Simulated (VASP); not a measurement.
# GW on AlN

How does the gap of AlN change from the starting functional to GW? The cell is of the wurtzite type, one of the forms listed for this formula. The start is a cell from a database of measured crystal structures.

Calculated with VASP 6.6.1; PBE; plane waves and PAW (Al_GW, N_GW), in the first sound run; inputs show where later runs differ.

The database entry behind the starting cell differs from later determinations by our own check (inner coordinate u about 0.002 short), so it need not match the best structure at ambient conditions.

**1. The structure**

It takes space group P6_3mc (No. 186, hexagonal). The conventional cell has a = 3.113 Å, b = 3.113 Å, c = 4.981 Å, α = 90.00°, β = 90.00°, γ = 120.00°. Nearest to Al lie 4 N at 1.89 Å. N has 4 Al at 1.89 Å nearest. Farther neighbours and most contacts between anions are not listed.

**2. Empty bands**

The next step needs empty bands that the ground-state run didn't converge, so the Hamiltonian is diagonalised exactly for NBANDS bands, in a single step. LOPTICS writes the k-derivatives of the orbitals (WAVEDER), which give the long-wavelength limit of the screening.

Contents of INCAR:

```
SYSTEM = AlN
PREC = Accurate
ENCUT = 450
ISMEAR = 0
SIGMA = 0.01
LREAL = .FALSE.
GGA = PE
NBANDS = 96
ALGO = Exact
NELM = 1
LWAVE = .TRUE.
LCHARG = .FALSE.
LOPTICS = .TRUE.
NEDOS = 1000
CSHIFT = 0.1
```

Contents of POSCAR:

```
AlN
1.0
    3.1130000000      0.0000000000      0.0000000000
   -1.5565000000      2.6959370820      0.0000000000
    0.0000000000      0.0000000000      4.9810000000
Al N
2 2
Direct
    0.3333333333      0.6666666667      0.0000000000
    0.6666666667      0.3333333333      0.5000000000
    0.3333333333      0.6666666667      0.3800000000
    0.6666666667      0.3333333333      0.8800000000
```

Contents of KPOINTS:

```
Automatic mesh
0
Gamma
6 6 4
0 0 0
```

Potentials, in the order of the species: Al_GW and N_GW (PBE family, release 64).

Command:

```sh
$ mpirun -np 8 vasp_std
```

Log:

```text
[banner, memory and clock lines left out]
running    8 mpi-ranks, on    1 nodes
 distrk:  each k-point on    8 cores,    1 groups
 distr:  one band on    1 cores,    8 groups

 POSCAR found type information on POSCAR AlN
 POSCAR found :  2 types and       4 ions
|                                                                             |
|           W    W    AA    RRRRR   N    N  II  N    N   GGGG   !!!           |
|           W    W   A  A   R    R  NN   N  II  NN   N  G    G  !!!           |
|           W    W  A    A  R    R  N N  N  II  N N  N  G       !!!           |
|           W WW W  AAAAAA  RRRRR   N  N N  II  N  N N  G  GGG   !            |
|           WW  WW  A    A  R   R   N   NN  II  N   NN  G    G                |
|           W    W  A    A  R    R  N    N  II  N    N   GGGG   !!!           |
|                                                                             |
|     For optimal performance we recommend to set                             |
|       NCORE = 2 up to number-of-cores-per-socket                            |
|     NCORE specifies how many cores store one orbital (NPAR=cpu/NCORE).      |
|     This setting can greatly improve the performance of VASP for DFT.       |
|     The default, NCORE=1 might be grossly inefficient on modern             |
|     multi-core architectures or massively parallel machines. Do your        |
|     Unfortunately you need to use the default for GW and RPA                |
|     calculations (for HF NCORE is supported but not extensively tested      |
|     yet).                                                                   |
|                                                                             |

 LDA part: xc-table for (Slater+PW92), standard interpolation
 found WAVECAR, reading the header
  number of bands has changed, file:    14 present:    96
  trying to continue reading WAVECAR, but it might fail
 POSCAR, INCAR and KPOINTS ok, starting setup
 FFT: planning ... GRIDC
 FFT: planning ... GRID_SOFT
 FFT: planning ... GRID
 reading WAVECAR
 random initialization beyond band           14
 the WAVECAR file was read successfully
 initial charge from wavefunction
 entering main loop
       N       E                     dE             d eps       ncg     rms          rms(c)
DIA:   1    -0.298151566433E+02   -0.29815E+02    0.00000E+00     0   0.000E+00
   1 F= -.29815157E+02 E0= -.29815157E+02  d E =-.354904E-75
 writing wavefunctions
 optical routines
 imaginary and real dielectric function
 recalculating local potential from charge density
 direction            1
 direction            2
 direction            3
```

Run time: 8.4 s. Hardware: 8 MPI ranks of Intel Xeon Platinum 8259CL at 2.50GHz (Skylake/Cascade Lake), shared host; peak memory 1.4 GiB; 63 s of CPU time.

Lines that name or quote the potential files are left out of all logs, and their timing lines are given in words.

OUTCAR, selected parts (step 2):

```text
ion  position               nearest neighbor table
   1  0.333  0.667  0.000-   3 1.89   4 1.89   4 1.89   4 1.89
   2  0.667  0.333  0.500-   4 1.89   3 1.89   3 1.89   3 1.89
   3  0.333  0.667  0.380-   1 1.89   2 1.89   2 1.89   2 1.89
   4  0.667  0.333  0.880-   2 1.89   1 1.89   1 1.89   1 1.89

  LATTYP: Found a hexagonal cell.
 ALAT       =     3.1130000000
 C/A-ratio  =     1.6000642467

 Subroutine GETGRP returns: Found 12 space group operations
 (whereof  6 operations were pure point group operations)

The static configuration has the point symmetry C_3v.
 The point group associated with its full space group is C_6v.

 Found     21 irreducible k-points:

   k-points           NKPTS =     21   k-points in BZ     NKDIM =     21   number of bands    NBANDS=     96

   dimension x,y,z NGX =    24 NGY =   24 NGZ =   36
   dimension x,y,z NGXF=    48 NGYF=   48 NGZF=   72

   ENCUT  =  450.0 eV  33.07 Ry    5.75 a.u.   5.38  5.38  8.62*2*pi/ulx,y,z

   NELECT =      16.0000    total number of electrons

 k-points in reciprocal lattice and weights: Automatic mesh
   0.00000000  0.00000000  0.00000000       0.007
   0.16666667  0.00000000  0.00000000       0.042
   0.33333333  0.00000000  0.00000000       0.042
   0.50000000  0.00000000  0.00000000       0.021
   0.16666667  0.16666667  0.00000000       0.042
   0.33333333  0.16666667  0.00000000       0.083
   0.33333333  0.33333333  0.00000000       0.014
   0.00000000  0.00000000  0.25000000       0.014
   0.16666667  0.00000000  0.25000000       0.083
[...]
0.33333333  0.16666667  0.50000000       0.083
   0.33333333  0.33333333  0.50000000       0.014

 average (electrostatic) potential at core
       1 -50.0363       2 -50.0363       3 -60.0339       4 -60.0339

 E-fermi :   5.2344

 k-point     1 :       0.0000    0.0000    0.0000
  band No.  band energies     occupation
    ...
      4       4.2707      2.00000
      5       4.2707      2.00000
      6       4.9259      2.00000
      7       4.9259      2.00000
      8       5.1065      2.00000
      9       9.3212      0.00000
     10      11.7651      0.00000
     11      15.7169      0.00000
     12      16.2654      0.00000
     13      16.2654      0.00000
    ...

 k-point     2 :       0.1667    0.0000    0.0000
  band No.  band energies     occupation
    ...
      4       2.8526      2.00000
      5       3.6355      2.00000
      6       3.8801      2.00000
      7       4.8453      2.00000
      8       4.9341      2.00000
      9      10.6011      0.00000
     10      12.8265      0.00000
     11      14.2956      0.00000
     12      14.8925      0.00000
     13      17.2015      0.00000
    ...

 k-point     3 :       0.3333    0.0000    0.0000
  band No.  band energies     occupation
    ...
      4       0.6951      2.00000
      5       1.8130      2.00000
      6       3.2891      2.00000
      7       4.2381      2.00000
      8       4.5872      2.00000
      9      11.3511      0.00000
     10      11.8228      0.00000
     11      13.0744      0.00000
     12      15.4402      0.00000
     13      16.4846      0.00000
    ...

  Total        0.2017437      0.2017437      0.6155209      0.0000000      0.0000000      0.0000000
  in kB        7.7322377      7.7322377     23.5910875      0.0000000      0.0000000      0.0000000
  external PRESSURE =      13.0185209 kB  Pullay stress =       0.0000000 kB

  energy-cutoff  :      450.00
  volume of cell :       41.80
      direct lattice vectors                 reciprocal lattice vectors
     3.113000000  0.000000000  0.000000000     0.321233537  0.185464269  0.000000000
    -1.556500000  2.695937082  0.000000000     0.000000000  0.370928538  0.000000000
     0.000000000  0.000000000  4.981000000     0.000000000  0.000000000  0.200762899

 POSITION                                       TOTAL-FORCE (eV/Angst)
 -----------------------------------------------------------------------------------
     -0.00000      1.79729      0.00000         0.000000     -0.000000     -0.129586
      1.55650      0.89865      2.49050        -0.000000      0.000000     -0.129586
     -0.00000      1.79729      1.89278        -0.000000     -0.000000      0.129586
      1.55650      0.89865      4.38328         0.000000     -0.000000      0.129586
 -----------------------------------------------------------------------------------
    total drift:                               -0.000000      0.000000     -0.000204

  FREE ENERGIE OF THE ION-ELECTRON SYSTEM (eV)
  ---------------------------------------------------
  free  energy   TOTEN  =       -29.8151566433 eV

  energy  without entropy=      -29.8151566433  energy(sigma->0) =      -29.81515664

 plasma frequency squared (from intraband transitions) (eV^2)
  --------------------------------------------------------------------------------------
       0.000       0.000       0.000
       0.000       0.000       0.000
       0.000       0.000       0.000

[... 3 further parts left out ...]
```

The gap is read on the k-mesh alone, so it is an upper bound where the band edges lie off the mesh.

A gap read on the k-mesh alone can miss the band edges.

This step gave:

```
gap on the k-mesh              : 4.215 eV
least direct gap on the k-mesh : 4.215 eV
```

WAVECAR now holds 96 bands for 16 electrons. Its independent-particle dielectric tensor has xx, yy, zz = 4.6, 4.6, 4.8 on this mesh, which isn't tested for convergence in mesh or bands and lacks local fields.

(Part 1 of 4 ends here.)

[Lines on the potential files, build, host, timing and source positions are cut from VASP's logs without a mark.]

[Logs are printed without paths, hosts, clocks, repeated set-up lines and the standing remarks that a program may print on its own settings, such as how far it seeks lower states.]

[Hosts, paths, dates, database ids (printed as entryN), source tags and the programs' standing remarks are cut or masked in the printed files.]

[Pressures printed for these runs are not shown converged in the cutoff: they can be off by several GPa and have the wrong sign.]

[In band tables of VASP the shares of atoms and orbitals are scaled to a sum of 1 inside the atoms' spheres.]
